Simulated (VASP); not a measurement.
Here is a VASP 6.6.1 calculation.

File INCAR:

```
ALGO     = Fast           # electronic algorithm
EDIFF    = 1E-6           # SCF threshold, eV
ENCUT    = 520            # plane-wave cutoff, eV
GGA      = PE             # functional
ISIF     = 2              # what is computed and relaxed
ISMEAR   = 1              # smearing method
LASPH    = T              # aspherical terms in the spheres
LCHARG   = T              # write CHGCAR
LELF     = T              # ELF
LREAL    = F              # projectors in reciprocal space
LVHAR    = T            
LWAVE    = F              # write WAVECAR
NBANDS   = 32             # bands
NELM     = 100            # most SCF steps
PREC     = Accurate       # precision mode
SIGMA    = 0.15           # smearing width, eV
```

KPOINTS

```
k-points
0
Gamma
  2 4 1
```

Contents of POSCAR:

```
KP2Rh2
1.0
    6.9989110000      0.0000000000      0.0000000000
    1.0617260000      3.7249600000      0.0000000000
    0.0000000000      0.0000000000     13.2288790000
K Rh P
1 2 2
Direct
    0.9544312422      0.0298934754      0.1341666970
    0.4468492157      0.7905166767      0.0646822002
    0.3876258854      0.3164318543      0.2046459870
    0.2919001865      0.3467868111      0.0527040878
    0.5497211243      0.7593096302      0.2262092654
```

Potentials or basis: VASP PAW PBE potentials, release 64 (K_sv, Rh_pv, P).

Run with:

```sh
$ cat potpaw_PBE.64/K_sv/POTCAR potpaw_PBE.64/Rh_pv/POTCAR potpaw_PBE.64/P/POTCAR > POTCAR
$ mpirun -np 1 vasp_std > vasp.out
```

**Question.** Predict the band gap on the k mesh.

**Answer.** None (metal or under the smearing width).

**Question.** Estimate the largest force.

**Answer.** 2.780 eV/Å.

Forces in eV/Å, atoms in the order of the input:
```
K   -0.532  0.121  0.190
Rh  -0.204 -1.360  0.013
Rh   1.380  1.053  1.650
P   -0.324  1.473 -2.335
P   -0.319 -1.287  0.482
```

Caveat: the k mesh is coarse (spacing up to 0.47 Å⁻¹), so the values aren't converged.

Run time: the PBE single point behind this (5 atoms in its input) needed 2.3 min on one MPI rank of Intel Xeon Platinum 8488C (Sapphire Rapids). The host was shared with other jobs.
